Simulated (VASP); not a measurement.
# TeRu (P-6m2) in VASP: a series of runs

One crystal, TeRu, is run at these levels: LDA+U; tasks: single point.

All numbers are computed with VASP 6.6.1; they aren't measurements. Logs are shortened: lines on timing, memory, paths and dates and some standing lists are left out, and cuts for length are marked.

## Step 1: Starting point

Symmetry: P-6m2, No. 187, hexagonal system. The conventional cell has a = 3.795 Å, b = 3.795 Å, c = 3.704 Å, α = 90.00°, β = 90.00°, γ = 120.00°. Around Ru (site symmetry -6m2) lie 6 Te at 2.87 Å. Te (site symmetry -6m2) has 6 Ru at 2.87 Å as nearest neighbours.

The cell comes from a database or a generator and needn't be the stable form of this composition.

## Step 2: Single point, LDA+U, collinear spin, ferromagnetic start

INCAR reads:

```
SYSTEM = TeRu
PREC = Accurate
ENCUT = 520
EDIFF = 1E-6
ISMEAR = 0
SIGMA = 0.05
LREAL = .False.
LASPH = .True.
NELM = 60
ALGO = Normal
ISIF = 2
LWAVE = .False.
LCHARG = .False.
ISPIN = 2
MAGMOM = 1 0
LORBIT = 11
NUPDOWN = 4
LMAXMIX = 4
LDAU = .True.
LDAUTYPE = 2
LDAUL = 2 -1
LDAUU = 8 0
LDAUJ = 0 0
LDAUPRINT = 1
GGA = CA
```

KPOINTS reads:

```
regular mesh
0
Gamma
  6 6 5
  0 0 0
```

POSCAR reads:

```
TeRu
1.0
    3.7950828900      0.0000000000      0.0000000000
   -1.8975414500      3.2866381900      0.0000000000
    0.0000000000      0.0000000000      3.7038128800
Ru Te
1 1
Direct
    0.0000000000      0.0000000000      0.0000000000
    0.6666666667      0.3333333333      0.5000000000
```

Potentials or basis: VASP PAW LDA potentials, release 64 (Ru_pv, Te).

Launch:

```sh
cat potpaw_LDA.64/Ru_pv/POTCAR potpaw_LDA.64/Te/POTCAR > POTCAR
mpirun -np 1 vasp_std > vasp.out
```

OUTCAR:

```text
SYSTEM = TeRu
   PREC = Accurate
   ENCUT = 520
   EDIFF = 1E-6
   ISMEAR = 0
   LREAL = .False.
   LASPH = .True.
   NELM = 60
   ISIF = 2
   ISPIN = 2
   LORBIT = 11
   NUPDOWN = 4
   GGA = CA

 ion  position               nearest neighbor table
   1  0.000  0.000  0.000-   2 2.87   2 2.87   2 2.87   2 2.87   2 2.87   2 2.87
   2  0.667  0.333  0.500-   1 2.87   1 2.87   1 2.87   1 2.87   1 2.87   1 2.87

  LATTYP: Found a hexagonal cell.
 ALAT       =     3.7950828900
 C/A-ratio  =     0.9759504568

  Lattice vectors:

 A1 = (   3.7950828900,   0.0000000000,   0.0000000000)
 A2 = (  -1.8975414500,   3.2866381900,   0.0000000000)
 A3 = (   0.0000000000,   0.0000000000,   3.7038128800)

Analysis of symmetry for initial positions (statically):
=====================================================================
 Subroutine PRICEL returns:
 Original cell was already a primitive cell.

 Routine SETGRP: Setting up the symmetry group for a
 hexagonal supercell.

 Subroutine GETGRP returns: Found 12 space group operations
 (whereof 12 operations were pure point group operations)
 out of a pool of 24 trial point group operations.

The static configuration has the point symmetry D_3h.

Analysis of symmetry for dynamics (positions and initial velocities):
=====================================================================
 Subroutine PRICEL returns:
 Original cell was already a primitive cell.

 Routine SETGRP: Setting up the symmetry group for a
 hexagonal supercell.

 Subroutine GETGRP returns: Found 12 space group operations
 (whereof 12 operations were pure point group operations)
 out of a pool of 24 trial point group operations.

The dynamic configuration has the point symmetry D_3h.

Analysis of structural, dynamic, and magnetic symmetry:
=====================================================================
 Subroutine PRICEL returns:
 Original cell was already a primitive cell.

 Routine SETGRP: Setting up the symmetry group for a
 hexagonal supercell.

 Subroutine GETGRP returns: Found 12 space group operations
 (whereof 12 operations were pure point group operations)
 out of a pool of 24 trial point group operations.

The overall configuration has the point symmetry D_3h.

 Subroutine INISYM returns: Found 12 space group operations
 (whereof 12 operations are pure point group operations),
 and found     1 'primitive' translations

----------------------------------------------------------------------------------------

                                     Primitive cell

  volume of cell :      46.1979

  direct lattice vectors                    reciprocal lattice vectors
     3.795082890  0.000000000  0.000000000     0.263498856  0.152131136  0.000000000
    -1.897541450  3.286638190  0.000000000     0.000000000  0.304262271  0.000000000
     0.000000000  0.000000000  3.703812880     0.000000000  0.000000000  0.269992041

  length of vectors
     3.795082890  3.795082891  3.703812880     0.304262271  0.304262271  0.269992041

  position of ions in fractional coordinates (direct lattice)
     0.000000000  0.000000000  0.000000000
     0.666666667  0.333333333  0.500000000

  ion indices of the primitive-cell ions
   primitive index   ion index
                 1           1
                 2           2

----------------------------------------------------------------------------------------

 KPOINTS: regular mesh

Automatic generation of k-mesh.
 Grid dimensions read from file:
 generate k-points for:    6    6    5

 Generating k-lattice:

  Cartesian coordinates                     Fractional coordinates (reciprocal lattice)
     0.043916476  0.025355189  0.000000000     0.166666667  0.000000000  0.000000000
     0.000000000  0.050710379  0.000000000     0.000000000  0.166666667  0.000000000
     0.000000000  0.000000000  0.053998408     0.000000000  0.000000000  0.200000000

  Length of vectors
[... 91 lines left out ...]
   NGX = 15   NGY = 15   NGZ = 13

atom =   1  type =  1  l = 2

 onsite density matrix

spin component  1

  0.9141 -0.0000  0.0000 -0.0000  0.0000
 -0.0000  0.9324  0.0000 -0.0000  0.0000
  0.0000  0.0000  0.9136 -0.0000 -0.0000
 -0.0000 -0.0000 -0.0000  0.9324 -0.0000
  0.0000  0.0000 -0.0000 -0.0000  0.9141

spin component  2

  0.3088  0.0000  0.0000 -0.0000 -0.0000
  0.0000  0.1970  0.0000 -0.0000 -0.0000
  0.0000  0.0000  0.1713 -0.0000 -0.0000
 -0.0000 -0.0000 -0.0000  0.1970  0.0000
 -0.0000 -0.0000 -0.0000  0.0000  0.3088

 occupancies and eigenvectors

  o =  0.1713  v =  0.0000  0.0000  0.0000  0.0000  0.0000  0.0000  0.0000 -1.0000 -0.0000 -0.0000      0.0000  0.0000  0.0000  0.0000  0.0000  0.0000  0.0000  0.0000  0.0000  0.0000
  o =  0.1970  v =  0.0000  0.0000  0.0000  0.0000  0.0000 -0.0000  0.8378  0.0000  0.5459 -0.0000      0.0000  0.0000  0.0000  0.0000  0.0000  0.0000  0.0000  0.0000  0.0000  0.0000
  o =  0.1970  v =  0.0000  0.0000  0.0000  0.0000  0.0000 -0.0000  0.5459  0.0000 -0.8378 -0.0000      0.0000  0.0000  0.0000  0.0000  0.0000  0.0000  0.0000  0.0000  0.0000  0.0000
  o =  0.3088  v =  0.0000  0.0000  0.0000  0.0000  0.0000  0.9999  0.0000  0.0000 -0.0000  0.0172      0.0000  0.0000  0.0000  0.0000  0.0000  0.0000  0.0000  0.0000  0.0000  0.0000
  o =  0.3088  v =  0.0000  0.0000  0.0000  0.0000  0.0000  0.0172 -0.0000  0.0000  0.0000 -0.9999      0.0000  0.0000  0.0000  0.0000  0.0000  0.0000  0.0000  0.0000  0.0000  0.0000
  o =  0.9136  v = -0.0000  0.0000  1.0000  0.0000  0.0000  0.0000  0.0000  0.0000  0.0000  0.0000      0.0000  0.0000  0.0000  0.0000  0.0000  0.0000  0.0000  0.0000  0.0000  0.0000
  o =  0.9141  v =  0.3536  0.0000 -0.0000 -0.0000  0.9354  0.0000  0.0000  0.0000  0.0000  0.0000      0.0000  0.0000  0.0000  0.0000  0.0000  0.0000  0.0000  0.0000  0.0000  0.0000
  o =  0.9141  v =  0.9354 -0.0000  0.0000  0.0000 -0.3536  0.0000  0.0000  0.0000  0.0000  0.0000      0.0000  0.0000  0.0000  0.0000  0.0000  0.0000  0.0000  0.0000  0.0000  0.0000
  o =  0.9324  v = -0.0000  0.8378 -0.0000  0.5459 -0.0000  0.0000  0.0000  0.0000  0.0000  0.0000      0.0000  0.0000  0.0000  0.0000  0.0000  0.0000  0.0000  0.0000  0.0000  0.0000
  o =  0.9324  v =  0.0000 -0.5459  0.0000  0.8378  0.0000  0.0000  0.0000  0.0000  0.0000  0.0000      0.0000  0.0000  0.0000  0.0000  0.0000  0.0000  0.0000  0.0000  0.0000  0.0000

 number of electron      19.9999995 magnetization       4.0000042

 Free energy of the ion-electron system (eV)
  ---------------------------------------------------
  ext. energy  EPLUGINS =         0.00000000
  ---------------------------------------------------
  free energy    TOTEN  =        -5.14129187 eV

  energy without entropy =       -5.13904086  energy(sigma->0) =       -5.14016637

 E-fermi :   8.0566     XC(G=0): -11.1116

 val. band max:        9.5012708669   @ k =   0.3333   0.3333   0.4000
 cond. band min:       8.0903145042   @ k =   0.1667   0.0000   0.4000
 fundamental gap:     -1.4109563627
 Fermi energy:         9.5089247072

 spin component 1

 k-point     1 :       0.0000    0.0000    0.0000
  band No.  band energies     occupation
      1     -36.5982      1.00000
      2     -36.2694      1.00000
      3     -36.2694      1.00000
      4      -4.5904      1.00000
      5       1.1088      1.00000
      6       1.5261      1.00000
      7       1.5261      1.00000
      8       1.7684      1.00000
      9       1.7684      1.00000
     10       6.9775      1.00000
     11       9.1515      1.00000
     12       9.1515      1.00000
[... 348 lines left out ...]
      1     -36.6095      1.00000
      2     -36.2799      1.00000
      3     -36.2783      1.00000
      4      -2.8753      1.00000
      5       0.4713      1.00000
      6       1.1595      1.00000
      7       2.0751      1.00000
      8       2.0908      1.00000
      9       3.1811      1.00000
     10       4.5506      1.00000
     11       6.1201      1.00000
     12       7.0845      1.00000
     13       9.5013      0.58569
     14      10.6540      0.00000
     15      16.0690      0.00000
 Fermi energy:         8.0565506479

 spin component 2

 k-point     1 :       0.0000    0.0000    0.0000
  band No.  band energies     occupation
      1     -34.1014      1.00000
      2     -33.9611      1.00000
      3     -33.9611      1.00000
      4      -4.2313      1.00000
      5       6.3777      1.00000
      6       6.3777      1.00000
      7       7.1846      1.00000
      8       7.3316      1.00000
      9       9.2303      0.00000
     10       9.2303      0.00000
     11      10.9317      0.00000
     12      10.9317      0.00000
[... 349 lines left out ...]
      2     -33.9732      1.00000
      3     -33.9713      1.00000
      4      -1.9561      1.00000
      5       4.0531      1.00000
      6       4.2227      1.00000
      7       4.8095      1.00000
      8       7.8002      1.00000
      9       9.7702      0.00000
     10       9.9292      0.00000
     11      10.4626      0.00000
     12      10.5888      0.00000
     13      10.6562      0.00000
     14      12.6098      0.00000
     15      17.8777      0.00000

------------------------ aborting loop because EDIFF is reached ----------------------------------------

  FORCE on cell =-STRESS in cart. coord.  units (eV):
  Direction    XX          YY          ZZ          XY          YZ          ZX
  --------------------------------------------------------------------------------------
  -------------------------------------------------------------------------------------
  Total        1.1498261      1.1498261      1.4227850     -0.0000000      0.0000000      0.0000000
  in kB       39.8768224     39.8768224     49.3432400     -0.0000001      0.0000000      0.0000000
  external PRESSURE =      43.0322949 kB  Pullay stress =       0.0000000 kB

 VOLUME and BASIS-vectors are now :
 -----------------------------------------------------------------------------
  energy-cutoff  :      520.00
  volume of cell :       46.20
      direct lattice vectors                 reciprocal lattice vectors
     3.795082890  0.000000000  0.000000000     0.263498856  0.152131136  0.000000000
    -1.897541450  3.286638190  0.000000000     0.000000000  0.304262271  0.000000000
     0.000000000  0.000000000  3.703812880     0.000000000  0.000000000  0.269992041

 POSITION                                       TOTAL-FORCE (eV/Angst)
 -----------------------------------------------------------------------------------
      0.00000      0.00000      0.00000        -0.000000      0.000000      0.000000
      1.89754      1.09555      1.85191         0.000000      0.000000      0.000000
 -----------------------------------------------------------------------------------
    total drift:                               -0.000000      0.000000      0.000000

  FREE ENERGIE OF THE ION-ELECTRON SYSTEM (eV)
  ---------------------------------------------------
  free  energy   TOTEN  =        -5.1412918712 eV

  energy  without entropy=       -5.1390408619  energy(sigma->0) =       -5.14016637

 total charge

# of ion       s       p       d       tot
------------------------------------------
    1        0.280   6.159   5.751  12.190
    2        1.364   2.085   0.059   3.509
--------------------------------------------------
tot          1.644   8.244   5.810  15.699

 magnetization (x)

# of ion       s       p       d       tot
------------------------------------------
    1        0.053   0.039   3.410   3.502
    2        0.049   0.251   0.001   0.301
--------------------------------------------------
tot          0.102   0.291   3.411   3.803
```

It took 24 s on 1 thread of AMD EPYC 7R43 (Zen 3), shared host; peak memory 0.13 GiB.

Results:

```
Free energy                                           : -5.1413 eV
Pressure                                              : 4.3 GPa
Net moment                                            : 4.00 μB per cell
Site moments                                          : Ru +3.50; Te +0.30 μB
Valence electrons inside the program's atomic spheres : Ru 12.19; Te 3.51
```

Eigenvalues of the final occupation matrices:
```tsv
site	spin	trace	eigenvalues
site 1 d	1	4.61	0.91 0.91 0.91 0.93 0.93
site 1 d	2	1.18	0.17 0.20 0.20 0.31 0.31
```

Caveat: the moment is held away from its start; the total moment is fixed, so each spin has its own Fermi level; the U is typed as a test and isn't derived for this compound.

(Continued in part 2 of 2.)
